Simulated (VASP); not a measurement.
# From VASP inputs to the unnamed code: AgF (distorted wurtzite)

INCAR

```
NSW = 0
EDIFF = 1E-7
LASPH = .TRUE.
ENCUT = 520
PREC = Accurate
ISMEAR = -1
ISIF = 2
NELM = 120
LWAVE = .FALSE.
IBRION = -1
LCHARG = .FALSE.
LREAL = .FALSE.
SIGMA = 0.02
NBANDS = 26
GGA = PS
```

KPOINTS

```
KPOINTS created by Atomic Simulation Environment
0
Gamma
8 8 4
0 0 0
```

POSCAR

```
Ag F
 1.0000000000000000
     2.9796000000000000    0.0750000000000000    0.0059000000000000
    -1.4248000000000001    2.6282000000000001    0.0308000000000000
     0.0143000000000000    0.0941000000000000    7.7557999999999998
 Ag  F
   2   2
Cartesian
  0.0761659599999999  1.7314513000000002  0.3104487600000000
  1.6213911999999999  0.9100159000000000  4.2388800799999995
  0.1069240900000002  1.7368647699999999  2.5896418199999998
  1.4509726400000000  1.0958273000000001  6.5456055099999997
```

VASP ran with the recommended PBE PAW datasets (36 valence electrons in the cell).

Question: Write an unnamed-code input for this cell and level of theory.

Answer: 

```yaml
crystal:
  lattice:
    - [2.9796, 0.075, 0.0059]
    - [-1.4248, 2.6282, 0.0308]
    - [0.0143, 0.0941, 7.7558]
  atoms:
    - { symbol: Ag, position: [0.3352, 0.6479, 0.0372] }
    - { symbol: Ag, position: [0.6884, 0.3071, 0.5448] }
    - { symbol: F, position: [0.34, 0.6393, 0.3311] }
    - { symbol: F, position: [0.6589, 0.368, 0.842] }
kpoints:
  mp_grid: { grid: [8, 8, 4] }
hamiltonian:
  xc: pbesol
scf:
  occupations: { method: fermi_dirac, width: 0.02 }
  n_extra_bands: 5
output:
  forces: true
  stress: true
  eigenvalues: true
```

Other inputs would serve too.

```json
{"": "gap between bands v and c on the k mesh", "VASP": "0.02 eV", "unnamed code": "0.02 eV"}
{"": "least direct gap on the k mesh", "VASP": "0.25 eV", "unnamed code": "0.26 eV"}
{"": "pressure", "VASP": "-3.2 GPa", "unnamed code": "-2.9 GPa"}
{"": "largest force", "VASP": "1.23 eV/Å", "unnamed code": "1.22 eV/Å"}
```

Datasets and cutoffs are each program's own. VASP's cell holds 36 valence electrons and the unnamed code's 52. The unnamed code's stress includes a Pulay correction; VASP's doesn't.

Timing: the PBEsol single point behind this (4 atoms in its input) took 2.2 min on one MPI rank of Intel Xeon Platinum 8488C. Launch command: `mpirun -np 1 vasp_std`. The host was shared with other jobs, which can slow a run.
